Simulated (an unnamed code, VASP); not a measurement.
**One calculation of TlZn4, two programs**

```
CELL_PARAMETERS angstrom
4.39476 0.00000 0.00000
0.00000 4.39476 0.00000
0.00000 0.00000 4.39476
ATOMIC_POSITIONS crystal
Zn 0.50000 0.50000 0.50000
Zn 0.00000 0.50000 0.50000
Zn 0.50000 0.00000 0.50000
Zn 0.50000 0.50000 0.00000
Tl 0.00000 0.00000 0.00000
```

Change from the starting cell: species swapped into the Mn4N type (Pm-3m, No. 221).

Alike in both runs: task relaxation of cell and atoms; functional PBE; k mesh 4 × 4 × 4; occupations gaussian, width 0.1 eV; no spin polarisation.

```csv
,VASP,unnamed code
version,VASP 6.6.1,unnamed code
potentials or method,"VASP PAW PBE potentials, release 64 (Zn, Tl_d)","scalar-relativistic, plane waves, PAW"
plane-wave cutoff (eV),600,420
valence electrons in the cell,61,61
```

The unnamed code gave:

* gap on the k mesh at the Fermi level, each at its own relaxed structure (eV): none
* relaxed volume (Å³/atom): 22.42
* relaxed cell length with the largest relative difference (Å): 4.822
* energy change over the relaxation (meV/atom): -259

Q: Which values does VASP return?

A: gap on the k mesh at the Fermi level, each at its own relaxed structure (eV): none; relaxed volume (Å³/atom): 22.38; relaxed cell length with the largest relative difference (Å): 4.819; energy change over the relaxation (meV/atom): -269.

A gap of «none» marks a metal or a gap that the smearing closes.

Caveats: the volume moved by over 15 % (VASP). Spin-orbit coupling is left out, which matters for the levels of Tl.

Time and hardware:

- unnamed code: 19 s of wall time on 1 thread of an Intel Xeon Platinum 8375C (Ice Lake), started by `dft run input.yaml --threads 1 --pin off --max-ram 2048MiB --backend cpu --events-out ev --progress --plain --runs-dir out`.

Each time is that of a single run on a host shared with other jobs, which can slow it. The unnamed code's time covers its whole relaxation, of 7 steps. The unnamed code was a development build.
